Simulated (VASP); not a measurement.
The numbers are results of PBE GGA, VASP's PBE PAW potentials (set 64) (plane waves; VASP), not measurements. Quarter monolayer on four-layer slabs, best site found, against the gas-phase molecules. On Pt (100), Cl is held by symmetry in the fourfold hollow, so a more strongly binding bridge site isn't ruled out; rank that surface by its hollow site.

Question: Order these surfaces by how strongly they bind Cl, strongest first: Re (hcp) (0 0 0 1); Al (fcc) (111); Pd (fcc) (111); Mg (hcp) (0 0 0 1); Pt (fcc) (100).

Answer: Mg (hcp) (0 0 0 1) (-2.58 eV), Re (hcp) (0 0 0 1) (-2.33 eV), Al (fcc) (111) (-1.89 eV), Pd (fcc) (111) (-1.64 eV), Pt (fcc) (100) (-1.17 eV)

Runs of the series that failed, ran out of time, didn't relax or are held back are left out.
